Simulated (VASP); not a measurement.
These are PBEsol GGA, VASP's PBE PAW potentials (set 64) (plane waves; VASP) values and carry that method's errors.

VASP ran on this input.

KPOINTS:
```
Automatic mesh
0
Gamma
9 9 6
0 0 0
```

File POSCAR:
```
C
1.0
  2.4397091280   0.0000000000   0.0000000000
  0.0000000000   2.4397091280   0.0000000000
  0.0000000000   0.0000000000   3.6415993815
C
4
direct
  0.0000000000   0.0000000000   0.0000000000
  0.5000000000   0.0000000000   0.2500000000
  0.5000000000   0.5000000000   0.5000000000
  0.0000000000   0.5000000000   0.7500000000
```

INCAR:
```
ALGO = Normal
EDIFF = 1E-6
EDIFFG = -0.01
ENCUT = 620
GGA = PS
IBRION = 2
ISIF = 3
ISMEAR = 0
LASPH = T
LATTICE_CONSTRAINTS = .FALSE. .FALSE. .TRUE.
LCHARG = F
LREAL = F
LWAVE = F
NELM = 100
NSW = 30
PREC = Accurate
SIGMA = 0.05
SYSTEM = C
```

POTCAR, in this order: C (PBE.64 set). Program: vasp_std.

What VASP printed:

### OSZICAR
```
       N       E                     dE             d eps       ncg     rms          rms(c)
DAV:   1     0.383408906665E+02    0.38341E+02   -0.99169E+03  1440   0.153E+03
DAV:   2    -0.373895695765E+02   -0.75730E+02   -0.69448E+02  2096   0.232E+02
DAV:   3    -0.398147226379E+02   -0.24252E+01   -0.24126E+01  1852   0.402E+01
DAV:   4    -0.398351723400E+02   -0.20450E-01   -0.20408E-01  1768   0.405E+00
DAV:   5    -0.398355399615E+02   -0.36762E-03   -0.36723E-03  1792   0.476E-01    0.833E+00
DAV:   6    -0.387210226707E+02    0.11145E+01   -0.73147E-01  1604   0.688E+00    0.492E+00
DAV:   7    -0.383346471173E+02    0.38638E+00   -0.83207E-01  1640   0.750E+00    0.104E+00
DAV:   8    -0.383353916851E+02   -0.74457E-03   -0.14281E-02  1760   0.104E+00    0.365E-02
DAV:   9    -0.383354261242E+02   -0.34439E-04   -0.10119E-04  1736   0.101E-01    0.236E-02
DAV:  10    -0.383354421917E+02   -0.16067E-04   -0.11316E-05  1728   0.354E-02    0.288E-03
DAV:  11    -0.383354418751E+02    0.31657E-06   -0.44581E-07  1240   0.551E-03
   1 F= -.38335442E+02 E0= -.38335442E+02  d E =-.383354E+02
       N       E                     dE             d eps       ncg     rms          rms(c)
DAV:   1    -0.383417616756E+02   -0.63195E-02   -0.16871E+00  1576   0.139E+01    0.749E-01
DAV:   2    -0.383383145012E+02    0.34472E-02   -0.30865E-02  1712   0.165E+00    0.449E-01
DAV:   3    -0.383358142108E+02    0.25003E-02   -0.48938E-03  1648   0.582E-01    0.674E-02
DAV:   4    -0.383358086745E+02    0.55363E-05   -0.66182E-05  1724   0.770E-02    0.490E-02
DAV:   5    -0.383358044257E+02    0.42488E-05   -0.59498E-06  1708   0.264E-02    0.303E-03
DAV:   6    -0.383358046190E+02   -0.19332E-06   -0.10233E-07   960   0.328E-03
   2 F= -.38335805E+02 E0= -.38335805E+02  d E =-.362744E-03
       N       E                     dE             d eps       ncg     rms          rms(c)
DAV:   1    -0.383585291719E+02   -0.22725E-01   -0.41725E-01  1580   0.678E+00    0.375E-01
DAV:   2    -0.383576000228E+02    0.92915E-03   -0.74427E-03  1716   0.809E-01    0.225E-01
DAV:   3    -0.383569391525E+02    0.66087E-03   -0.13244E-03  1620   0.301E-01    0.355E-02
DAV:   4    -0.383569363702E+02    0.27823E-05   -0.18470E-05  1720   0.401E-02    0.253E-02
DAV:   5    -0.383569332269E+02    0.31433E-05   -0.16031E-06  1156   0.139E-02    0.144E-03
DAV:   6    -0.383569331439E+02    0.83031E-07   -0.13159E-07   896   0.435E-03
   3 F= -.38356933E+02 E0= -.38356933E+02  d E =-.214913E-01
```

**OUTCAR**
```
------------------------ aborting loop because EDIFF is reached ----------------------------------------
  FORCE on cell =-STRESS in cart. coord.  units (eV):
  Direction    XX          YY          ZZ          XY          YZ          ZX
  --------------------------------------------------------------------------------------
  Total        5.1202995      5.1202995     -0.0165081      0.0000000      0.0000000      0.0000000
  in kB      384.6401827    384.6401827     -1.2400984      0.0000000      0.0000000      0.0000000
  external PRESSURE =     256.0134224 kB  Pullay stress =       0.0000000 kB
  volume of cell :       21.33
      direct lattice vectors                 reciprocal lattice vectors
     2.439709128  0.000000000  0.000000000     0.409884928  0.000000000  0.000000000
     0.000000000  2.439709128  0.000000000     0.000000000  0.409884928  0.000000000
     0.000000000  0.000000000  3.583234201     0.000000000  0.000000000  0.279077488
 POSITION                                       TOTAL-FORCE (eV/Angst)
 -----------------------------------------------------------------------------------
      0.00000      0.00000      0.00000        -0.000000      0.000000     -0.000000
      1.21985      0.00000      0.89581        -0.000000      0.000000      0.000000
      1.21985      1.21985      1.79162         0.000000     -0.000000      0.000000
      0.00000      1.21985      2.68743        -0.000000     -0.000000      0.000000
 -----------------------------------------------------------------------------------
    total drift:                                0.000000      0.000000      0.000000
  FREE ENERGIE OF THE ION-ELECTRON SYSTEM (eV)
  ---------------------------------------------------
  free  energy   TOTEN  =       -38.3569331439 eV

  energy  without entropy=      -38.3569331439  energy(sigma->0) =      -38.35693314

 reached required accuracy - stopping structural energy minimisation
```
(Selected blocks of OUTCAR.)

**CONTCAR**
```
C
   1.00000000000000
     2.4397091280000001    0.0000000000000000    0.0000000000000000
     0.0000000000000000    2.4397091280000001    0.0000000000000000
     0.0000000000000000    0.0000000000000000    3.5832342014352974
  C
     4
Direct
     0.0000000000000000    0.0000000000000000    0.0000000000000000
     0.5000000000000000    0.0000000000000000    0.2500000000000000
     0.5000000000000000    0.5000000000000000    0.5000000000000000
     0.0000000000000000    0.5000000000000000    0.7500000000000000
```

The compound is C in the diamond structure. This cell is a film held at an in-plane strain of -3 % and -3 %. Symmetry was kept, so distortions that lower it aren't found.
